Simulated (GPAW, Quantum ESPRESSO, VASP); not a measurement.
**Code comparison for Rh (Fm-3m, 1 atom in the cell)**

Self-consistent single point, at a second geometry (lattice scaled by 0.98). First geometry:

```
Rh
1.0
    0.00000     1.90000     1.90000
    1.90000     0.00000     1.90000
    1.90000     1.90000     0.00000
Rh
1
Direct
  0.00000   0.00000   0.00000
```

Shared settings, as Quantum ESPRESSO writes them: occupations = smearing; smearing = gaussian; degauss = 0.0147 Ry; K_POINTS = automatic 15 15 15 0 0 0. Potentials and cutoffs stand in the table.

| code | model | ΔF from the first geometry (meV/atom) | pressure (GPa) | cutoff |
|---|---|---|---|---|
| Quantum ESPRESSO | PBE, SSSP 1.1.2 efficiency (PBE) pseudopotentials | 82.9 | 26.54 | 60 Ry |
| GPAW | PBE, GPAW PAW datasets PBE (gpaw-data 1.0.1) | 92.8 | 29.47 | 600 eV |
| VASP | PBE, VASP's PBE PAW potentials (set 64) | 81.8 | 26.54 | 300 eV |

For Quantum ESPRESSO (by 0.7 GPa) and VASP (by 0.5 GPa) the energy change implies a higher mean pressure, against the two pressures, than for the other programs: a sign of finite-basis (Pulay) stress.

On Quantum ESPRESSO's run: spin polarisation is off.

The spread over the programs that give each value: ΔF from the first geometry within 11.0 meV/atom; pressure within 2.93 GPa.

In the pressure, GPAW (by 2.92) lies more than 1 GPa from the median of the plane-wave programs.

VASP's run is marked for a possible Pulay error in its stress at this cutoff; no cutoff test was made.

The starting cell has typed, rounded lattice constants, without a prior relaxation at this level. For this run, on top of that: lattice scaled by 0.98.

Left out of this page: unnamed code, ABINIT, Elk, FLEUR and SIESTA (not drawn, or without a comparable value).
